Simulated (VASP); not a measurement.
# ZrCdS3 (Pm-3m) in VASP: single point with PBE

Aim: the single point of ZrCdS3 with PBE.

All numbers are computed with VASP 6.6.1; they aren't measurements. Logs are shortened: lines on timing, memory, paths and dates and some standing lists are left out, and cuts for length are marked.

## (1) The crystal as given

Symmetry: Pm-3m, No. 221, cubic system. The conventional cell has a = 4.966 Å, b = 4.966 Å, c = 4.966 Å, α = 90.00°, β = 90.00°, γ = 90.00°. Cd (site symmetry m-3m) is surrounded by 12 S at 3.51 Å. Zr (site symmetry m-3m) is surrounded by 6 S at 2.48 Å. S (site symmetry 4/mmm) has 2 Zr at 2.48 Å as nearest neighbours.

The cell was built by a generator and needn't be a form met in nature.

## (2) Single point, PBE

INCAR reads:

```
ALGO = Normal ; EDIFF = 1E-7
ENCUT = 520 ; GGA = PE
ISIF = 2 ; ISMEAR = 0
LASPH = T ; LCHARG = F
LREAL = F ; LWAVE = F
NBANDS = 29 ; NELM = 60
PREC = Accurate ; SIGMA = 0.1
```

KPOINTS reads:

```
k-points
0
Gamma
  4 4 4
```

POSCAR reads:

```
ZrCdS3
1.0
    4.9664000000      0.0000000000      0.0000000000
    0.0000000000      4.9664000000      0.0000000000
    0.0000000000      0.0000000000      4.9664000000
Cd Zr S
1 1 3
Direct
    0.0000000000      0.0000000000      0.0000000000
    0.5000000000      0.5000000000      0.5000000000
    0.5000000000      0.5000000000      0.0000000000
    0.5000000000      0.0000000000      0.5000000000
    0.0000000000      0.5000000000      0.5000000000
```

Potentials or basis: VASP PAW PBE potentials, release 64 (Cd, Zr_sv, S).

Started as:

```console
$ cat potpaw_PBE.64/Cd/POTCAR potpaw_PBE.64/Zr_sv/POTCAR potpaw_PBE.64/S/POTCAR > POTCAR
$ mpirun -np 1 vasp_std > vasp.out
```

OUTCAR:

```text
EDIFF = 1E-7
   ENCUT = 520
   GGA = PE
   ISIF = 2
   ISMEAR = 0
   LASPH = T
   LREAL = F
   NELM = 60
   PREC = Accurate

 ion  position               nearest neighbor table
   1  0.000  0.000  0.000-
   2  0.500  0.500  0.500-   3 2.48   4 2.48   5 2.48   3 2.48   4 2.48   5 2.48
   3  0.500  0.500  0.000-   2 2.48   2 2.48
   4  0.500  0.000  0.500-   2 2.48   2 2.48
   5  0.000  0.500  0.500-   2 2.48   2 2.48

  LATTYP: Found a simple cubic cell.
 ALAT       =     4.9664000000

  Lattice vectors:

 A1 = (   4.9664000000,   0.0000000000,   0.0000000000)
 A2 = (   0.0000000000,   4.9664000000,   0.0000000000)
 A3 = (   0.0000000000,   0.0000000000,   4.9664000000)

Analysis of symmetry for initial positions (statically):
=====================================================================
 Subroutine PRICEL returns:
 Original cell was already a primitive cell.

 Routine SETGRP: Setting up the symmetry group for a
 simple cubic supercell.

 Subroutine GETGRP returns: Found 48 space group operations
 (whereof 48 operations were pure point group operations)
 out of a pool of 48 trial point group operations.

The static configuration has the point symmetry O_h .

Analysis of symmetry for dynamics (positions and initial velocities):
=====================================================================
 Subroutine PRICEL returns:
 Original cell was already a primitive cell.

 Routine SETGRP: Setting up the symmetry group for a
 simple cubic supercell.

 Subroutine GETGRP returns: Found 48 space group operations
 (whereof 48 operations were pure point group operations)
 out of a pool of 48 trial point group operations.

The dynamic configuration has the point symmetry O_h .

 Subroutine INISYM returns: Found 48 space group operations
 (whereof 48 operations are pure point group operations),
 and found     1 'primitive' translations

----------------------------------------------------------------------------------------

                                     Primitive cell

  volume of cell :     122.4969

  direct lattice vectors                    reciprocal lattice vectors
     4.966400000  0.000000000  0.000000000     0.201353093  0.000000000  0.000000000
     0.000000000  4.966400000  0.000000000     0.000000000  0.201353093  0.000000000
     0.000000000  0.000000000  4.966400000     0.000000000  0.000000000  0.201353093

[... 74 lines left out ...]
   EDIFF  = 0.1E-06   stopping-criterion for ELM
   LREAL  =      F    real-space projection
   EDIFFG = 0.1E-05   stopping-criterion for IOM
   NSW    =      0    number of steps for IOM
   IBRION =     -1    ionic relax: 0-MD 1-quasi-New 2-CG
   NFREE  =      0    steps in history (QN), initial steepest desc. (CG)
   ISIF   =      2    stress and relaxation
   ISYM   =      2    0-nonsym 1-usesym 2-fastsym
   POTIM  = 0.5000    time-step for ionic-motion
   TEBEG  =    0.0;   TEEND  =   0.0 temperature during run
   PSTRESS=    0.0 pullay stress
   NELECT =      42.0000    total number of electrons
   NUPDOWN=      -1.0000    fix difference up-down
   EMIN   =  10.00;   EMAX   =-10.00  energy-range for DOS
   EFERMI =   0.00;   METHOD = LEGACY
   ISMEAR =     0;   SIGMA  =   0.10  broadening in eV -4-tet -1-fermi 0-gaus
   EFERMI_NEDOS =   21; number of points for ismear=-14 and -15
   IALGO  =     38    algorithm
   IMIX   =      4    mixing-type and parameters
     AMIX     =   0.40;   BMIX     =  1.00
     AMIX_MAG =   1.60;   BMIX_MAG =  1.00
  volume/ion in A,a.u.               =      24.50       165.33
  Fermi-wavevector in a.u.,A,eV,Ry     =   1.145820  2.165285 17.863123  1.312902
  Thomas-Fermi vector in A             =   2.282506
   LORBIT       =      0    0 simple, 1 ext, 2 COOP (PROOUT), +10 PAW based schemes
   GGA     = PE    functional components
   LHFCALC =     F    Hartree Fock is set to
   AEXX    =    0.0000 exact exchange contribution
   IVDW    =     0    specifies the selected vdW correction
   LEPSILON=     F    determine dielectric tensor
   LRPA    =     F    only Hartree local field effects (RPA)
 non-spin polarized calculation
 Gauss-broadening in eV      SIGMA  =   0.10
  energy-cutoff  :      520.00
  volume of cell :      122.50
 maximum number of plane-waves:      3362
 NGX is ok and might be reduce to    40
   NGX = 19   NGY = 19   NGZ = 19

 number of electron      42.0000015 magnetization

 Free energy of the ion-electron system (eV)
  ---------------------------------------------------
  ext. energy  EPLUGINS =         0.00000000
  ---------------------------------------------------
  free energy    TOTEN  =       -24.57836810 eV

  energy without entropy =      -24.56545644  energy(sigma->0) =      -24.57191227

 E-fermi :   3.2490     XC(G=0):  -9.4099

 val. band max:        3.0136372764   @ k =   0.5000   0.2500   0.2500
 cond. band min:       3.3065026125   @ k =   0.5000   0.2500   0.2500
 fundamental gap:      0.2928653361
 Fermi energy:         3.2489859888

 k-point     1 :       0.0000    0.0000    0.0000
  band No.  band energies     occupation
      1     -45.6400      2.00000
      2     -23.7212      2.00000
      3     -23.7212      2.00000
      4     -23.7212      2.00000
      5      -9.3303      2.00000
      6      -8.2879      2.00000
[... 309 lines left out ...]
     28      10.0654      0.00000
     29      10.1150      0.00000

------------------------ aborting loop because EDIFF is reached ----------------------------------------

  FORCE on cell =-STRESS in cart. coord.  units (eV):
  Direction    XX          YY          ZZ          XY          YZ          ZX
  --------------------------------------------------------------------------------------
  -------------------------------------------------------------------------------------
  Total        0.6617335      0.6617335      0.6617335     -0.0000000      0.0000000     -0.0000000
  in kB        8.6550309      8.6550309      8.6550309     -0.0000000      0.0000000     -0.0000000
  external PRESSURE =       8.6550309 kB  Pullay stress =       0.0000000 kB

 VOLUME and BASIS-vectors are now :
 -----------------------------------------------------------------------------
  energy-cutoff  :      520.00
  volume of cell :      122.50
      direct lattice vectors                 reciprocal lattice vectors
     4.966400000  0.000000000  0.000000000     0.201353093  0.000000000  0.000000000
     0.000000000  4.966400000  0.000000000     0.000000000  0.201353093  0.000000000
     0.000000000  0.000000000  4.966400000     0.000000000  0.000000000  0.201353093

 POSITION                                       TOTAL-FORCE (eV/Angst)
 -----------------------------------------------------------------------------------
      0.00000      0.00000      0.00000         0.000000      0.000000      0.000000
      2.48320      2.48320      2.48320         0.000000      0.000000      0.000000
      2.48320      2.48320      0.00000         0.000000      0.000000      0.000000
      2.48320      0.00000      2.48320         0.000000      0.000000      0.000000
      0.00000      2.48320      2.48320         0.000000      0.000000      0.000000
 -----------------------------------------------------------------------------------
    total drift:                                0.000000      0.000000     -0.000000

  FREE ENERGIE OF THE ION-ELECTRON SYSTEM (eV)
  ---------------------------------------------------
  free  energy   TOTEN  =       -24.5783681043 eV

  energy  without entropy=      -24.5654564426  energy(sigma->0) =      -24.57191227
```

OSZICAR:

```text
N       E                     dE             d eps       ncg     rms          rms(c)
DAV:   1     0.327456569153E+03    0.32746E+03   -0.20504E+04   580   0.133E+03
DAV:   2    -0.997780637523E+00   -0.32845E+03   -0.31614E+03   680   0.335E+02
DAV:   3    -0.271681799835E+02   -0.26170E+02   -0.25889E+02   904   0.852E+01
DAV:   4    -0.283235549791E+02   -0.11554E+01   -0.11520E+01   781   0.140E+01
DAV:   5    -0.283712117056E+02   -0.47657E-01   -0.47654E-01   860   0.204E+00    0.185E+01
DAV:   6    -0.247005363187E+02    0.36707E+01   -0.11920E+01   606   0.166E+01    0.952E+00
DAV:   7    -0.246054000604E+02    0.95136E-01   -0.66863E-01   749   0.456E+00    0.495E+00
DAV:   8    -0.245781749604E+02    0.27225E-01   -0.10569E-01   685   0.200E+00    0.518E-01
DAV:   9    -0.245779666946E+02    0.20827E-03   -0.12790E-02   720   0.548E-01    0.267E-01
DAV:  10    -0.245782874889E+02   -0.32079E-03   -0.16878E-03   709   0.230E-01    0.975E-02
DAV:  11    -0.245783697612E+02   -0.82272E-04   -0.15831E-04   715   0.838E-02    0.476E-02
DAV:  12    -0.245783678842E+02    0.18770E-05   -0.16858E-05   743   0.205E-02    0.136E-02
DAV:  13    -0.245783684191E+02   -0.53498E-06   -0.16296E-06   752   0.662E-03    0.293E-03
DAV:  14    -0.245783681486E+02    0.27058E-06   -0.31001E-07   596   0.288E-03    0.761E-04
DAV:  15    -0.245783681043E+02    0.44256E-07   -0.74335E-08   407   0.156E-03
   1 F= -.24578368E+02 E0= -.24571912E+02  d E =-.129117E-01
```

Run time: 21 s. Hardware: 1 thread of Intel Xeon 6975P-C (Granite Rapids), shared host; peak memory 0.26 GiB.

Results:

* Free energy: -24.5784 eV
* Pressure: 0.9 GPa
* Band gap on the k mesh: none (metal or under the smearing width)
